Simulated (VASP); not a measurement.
Consider the following.

```
P
1.0
    1.67915    -7.25783     0.00000
    1.67915     7.25783     0.00000
    0.00000     0.00000     4.77300
P
4
Direct
  0.07281   0.92719   0.90760
  0.42719   0.57281   0.40760
  0.57281   0.42719   0.59240
  0.92719   0.07281   0.09240
```

Level of theory: RPBE GGA, VASP's PBE PAW potentials (set 64) (plane waves; VASP). Numerical set-up: 520 eV cut-off, 7×7×5 Γ-centred mesh, Gaussian smearing of 0.050 eV, potentials P.

Without a dispersion term in the relaxation, distances and binding between the weakly bound layers, chains or molecules are unreliable, and so is what depends on them.

Task: The ions and cell shape at fixed volume are relaxed. Predict the relaxed structure.

Result: 
```
P
1.0
    1.65898    -7.38395     0.00000
    1.65898     7.38395     0.00000
    0.00000     0.00000     4.74852
P
4
Direct
  0.07078   0.92922   0.90691
  0.42922   0.57078   0.40691
  0.57078   0.42922   0.59309
  0.92922   0.07078   0.09309
```
Space group Cmce (64), at a tolerance of 0.03 Å.

Task: How much energy does the relaxation gain?

Result: The energy (σ→0) changes by -4.1 meV/atom, in 13 ionic steps.

| step | E(σ→0) (eV) | max force (eV/Å) | pressure (GPa) | volume (Å³) |
|---|---|---|---|---|
| 1 | -20.3340 | 0.232 | -1.42 | 116.34 |
| 2 | -20.3439 | 0.134 | -0.86 | 116.34 |
| 3 | -20.3466 | 0.155 | -0.41 | 116.34 |
| 4 | -20.3489 | 0.043 | -0.12 | 116.34 |
| 5 | -20.3492 | 0.009 | -0.19 | 116.34 |
| 6 | -20.3495 | 0.013 | -0.14 | 116.34 |
| 7 | -20.3496 | 0.021 | -0.09 | 116.34 |
| 8 | -20.3499 | 0.015 | -0.06 | 116.34 |
| 9 | -20.3504 | 0.010 | 0.01 | 116.34 |
| 10 | -20.3504 | 0.018 | 0.05 | 116.34 |
| 11 | -20.3505 | 0.012 | 0.02 | 116.34 |
| 12 | -20.3505 | 0.011 | 0.03 | 116.34 |
| 13 | -20.3505 | 0.004 | -0.02 | 116.34 |

The compound is P in the black structure. This cell is one point of a volume scan, at 1.03 of the reference volume. Symmetry was kept, so distortions that lower it aren't found.
